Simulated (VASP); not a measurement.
These are LDA (Ceperley-Alder, Perdew-Zunger), VASP's LDA PAW potentials (set 64) (plane waves; VASP) values and carry that method's errors.

VASP ran on this input.

### KPOINTS
```
Automatic mesh
0
Gamma
7 7 5
0 0 0
```

**INCAR**
```
ALGO=Normal
EDIFF=1E-6
EDIFFG=-0.01
ENCUT=620
IBRION=2
ISIF=3
ISMEAR=0
LASPH=.TRUE.
LATTICE_CONSTRAINTS=.FALSE. .FALSE. .TRUE.
LCHARG=.FALSE.
LMAXMIX=4
LREAL=.FALSE.
LWAVE=.FALSE.
NELM=100
NSW=30
PREC=Accurate
SIGMA=0.05
SYSTEM=GaN
```

### POSCAR
```
GaN
1.0
  3.2200980642   0.0000000000   0.0000000000
  0.0000000000   3.2200980642   0.0000000000
  0.0000000000   0.0000000000   4.3589940034
Ga N
2 2
Cartesian
  0.0000000000   0.0000000000   0.0000000000
  1.6100490321   1.6100490321   2.1794970017
  1.6100490321   0.0000000000   1.0897485009
  0.0000000000   1.6100490321   3.2692455026
```

POTCAR, in this order: Ga_d N (LDA.64 set). Program: vasp_std.

Output of the run:

File OSZICAR:
```
       N       E                     dE             d eps       ncg     rms          rms(c)
DAV:   1     0.283441311949E+03    0.28344E+03   -0.20834E+04  1438   0.334E+03
DAV:   2     0.527162557220E+01   -0.27817E+03   -0.26894E+03  1428   0.557E+02
DAV:   3    -0.303575059299E+02   -0.35629E+02   -0.35314E+02  1500   0.158E+02
DAV:   4    -0.319043467167E+02   -0.15468E+01   -0.15427E+01  1852   0.333E+01
DAV:   5    -0.319291823621E+02   -0.24836E-01   -0.24824E-01  1472   0.372E+00    0.106E+01
DAV:   6    -0.278803268859E+02    0.40489E+01   -0.15344E+01  2418   0.591E+01    0.316E+00
DAV:   7    -0.279200631112E+02   -0.39736E-01   -0.14362E+00  1374   0.990E+00    0.255E+00
DAV:   8    -0.278834801507E+02    0.36583E-01   -0.33483E-01  2272   0.740E+00    0.102E+00
DAV:   9    -0.278594784382E+02    0.24002E-01   -0.11213E-01  2272   0.553E+00    0.314E-01
DAV:  10    -0.278605547098E+02   -0.10763E-02   -0.59642E-03  1574   0.833E-01    0.131E-01
DAV:  11    -0.278600899217E+02    0.46479E-03   -0.23764E-03  2154   0.924E-01    0.290E-02
DAV:  12    -0.278601152732E+02   -0.25352E-04   -0.25850E-04  1344   0.116E-01    0.327E-02
DAV:  13    -0.278601219741E+02   -0.67009E-05   -0.73167E-06  1932   0.309E-02    0.422E-02
DAV:  14    -0.278601053922E+02    0.16582E-04   -0.80524E-05  1798   0.126E-01    0.665E-03
DAV:  15    -0.278601083379E+02   -0.29457E-05   -0.15921E-05  2198   0.509E-02    0.194E-02
DAV:  16    -0.278601069940E+02    0.13438E-05   -0.21618E-06  1074   0.175E-02    0.144E-02
DAV:  17    -0.278601056712E+02    0.13228E-05   -0.61237E-06  1476   0.219E-02    0.957E-04
DAV:  18    -0.278601057561E+02   -0.84847E-07   -0.94334E-07   870   0.672E-03
   1 F= -.27860106E+02 E0= -.27860106E+02  d E =-.278601E+02
```

### OUTCAR
```
------------------------ aborting loop because EDIFF is reached ----------------------------------------
  FORCE on cell =-STRESS in cart. coord.  units (eV):
  Direction    XX          YY          ZZ          XY          YZ          ZX
  --------------------------------------------------------------------------------------
  Total       -1.4718356     -1.4718356     -0.0138493      0.0000000      0.0000000     -0.0000000
  in kB      -52.1729537    -52.1729537     -0.4909252      0.0000000      0.0000000     -0.0000000
  external PRESSURE =     -34.9456108 kB  Pullay stress =       0.0000000 kB
  volume of cell :       45.20
      direct lattice vectors                 reciprocal lattice vectors
     3.220098064  0.000000000  0.000000000     0.310549549  0.000000000  0.000000000
     0.000000000  3.220098064  0.000000000     0.000000000  0.310549549  0.000000000
     0.000000000  0.000000000  4.358994003     0.000000000  0.000000000  0.229410731
  FREE ENERGIE OF THE ION-ELECTRON SYSTEM (eV)
  ---------------------------------------------------
  free  energy   TOTEN  =       -27.8601057561 eV

  energy  without entropy=      -27.8601057561  energy(sigma->0) =      -27.86010576

 reached required accuracy - stopping structural energy minimisation
```
(Selected blocks of OUTCAR.)

The compound is GaN in the zinc blende structure, a metastable form; wurtzite is the usual one. This cell is a film held at an in-plane strain of +2 % and +2 %.
